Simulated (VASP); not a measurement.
All values below come from PBE GGA, VASP's PBE PAW potentials (set 64) (plane waves; VASP 6.6.1).

VASP ran on this input.

INCAR:
```
# general
SYSTEM  = BaF2
PREC    = Accurate
ENCUT   = 520
LREAL   = .FALSE.
LASPH   = .TRUE.

# electronic loop
EDIFF   = 1E-6
NELM    = 100
ALGO    = Normal
LMAXMIX = 4

# smearing
ISMEAR  = 0
SIGMA   = 0.05

# functional
GGA     = PE

# ions
ISIF    = 2

# output
LWAVE   = .FALSE.
LCHARG  = .FALSE.
```

**POSCAR**
```
BaF2
1
    0.0000000000     3.1057700000     3.0679120000
    3.1675960000     0.0000000000     3.0679120000
    3.1675960000     3.1057700000     0.0000000000
Ba F
1 2
Direct
  0.0000000000   0.0000000000   0.0000000000
  0.2500000000   0.2500000000   0.2500000000
  0.7435020000   0.7564980000   0.7564980000
```

KPOINTS:
```
Automatic mesh
0
Gamma
6 6 6
0 0 0
```

POTCAR, in this order: Ba_sv F (PBE.64 set). Program: vasp_std.

What VASP printed:

**OSZICAR**
```
       N       E                     dE             d eps       ncg     rms          rms(c)
DAV:   1     0.161099894643E+03    0.16110E+03   -0.13196E+04  2184   0.139E+03
DAV:   2    -0.121886318538E+02   -0.17329E+03   -0.16881E+03  2824   0.290E+02
DAV:   3    -0.187682559275E+02   -0.65796E+01   -0.65722E+01  2824   0.668E+01
DAV:   4    -0.188854048987E+02   -0.11715E+00   -0.11713E+00  2824   0.763E+00
DAV:   5    -0.188898000396E+02   -0.43951E-02   -0.43951E-02  3032   0.103E+00    0.857E+00
DAV:   6    -0.170848026103E+02    0.18050E+01   -0.99590E+00  2176   0.251E+01    0.430E+00
DAV:   7    -0.170832677458E+02    0.15349E-02   -0.37533E-01  2720   0.557E+00    0.218E+00
DAV:   8    -0.171011136125E+02   -0.17846E-01   -0.58535E-02  2480   0.294E+00    0.288E-01
DAV:   9    -0.171094515745E+02   -0.83380E-02   -0.15557E-02  2664   0.903E-01    0.149E-01
DAV:  10    -0.171120209018E+02   -0.25693E-02   -0.39569E-03  2208   0.463E-01    0.431E-02
DAV:  11    -0.171120172897E+02    0.36121E-05   -0.41344E-04  2984   0.160E-01    0.229E-02
DAV:  12    -0.171120317877E+02   -0.14498E-04   -0.86087E-05  2176   0.693E-02    0.273E-03
DAV:  13    -0.171120323536E+02   -0.56591E-06   -0.18997E-06  2712   0.104E-02
   1 F= -.17112032E+02 E0= -.17112032E+02  d E =-.122433E-15
```

**OUTCAR**
```
------------------------ aborting loop because EDIFF is reached ----------------------------------------
  FORCE on cell =-STRESS in cart. coord.  units (eV):
  Direction    XX          YY          ZZ          XY          YZ          ZX
  --------------------------------------------------------------------------------------
  Total        0.2665684      0.6352467      0.8535523      0.0000000      0.1203744      0.0000000
  in kB        7.0753400     16.8609105     22.6552438      0.0000000      3.1950149      0.0000000
  external PRESSURE =      15.5304981 kB  Pullay stress =       0.0000000 kB
  volume of cell :       60.36
      direct lattice vectors                 reciprocal lattice vectors
     0.000000000  3.105770000  3.067912000    -0.157848412  0.160990672  0.162977295
     3.167596000  0.000000000  3.067912000     0.157848412 -0.160990672  0.162977295
     3.167596000  3.105770000  0.000000000     0.157848412  0.160990672 -0.162977295
 POSITION                                       TOTAL-FORCE (eV/Angst)
 -----------------------------------------------------------------------------------
      0.00000      0.00000      0.00000         0.076111     -0.000000     -0.000000
      1.58380      1.55289      1.53396         0.044019     -0.000000     -0.000000
      4.79256      4.65866      4.60187        -0.120131      0.000000      0.000000
 -----------------------------------------------------------------------------------
    total drift:                                0.000160      0.000005      0.000012
  FREE ENERGIE OF THE ION-ELECTRON SYSTEM (eV)
  ---------------------------------------------------
  free  energy   TOTEN  =       -17.1120323536 eV

  energy  without entropy=      -17.1120323536  energy(sigma->0) =      -17.11203235
```
(Selected blocks of OUTCAR.)

The compound is BaF2 in the fluorite structure. The cell was not relaxed at this level, atoms are displaced from their ideal sites.
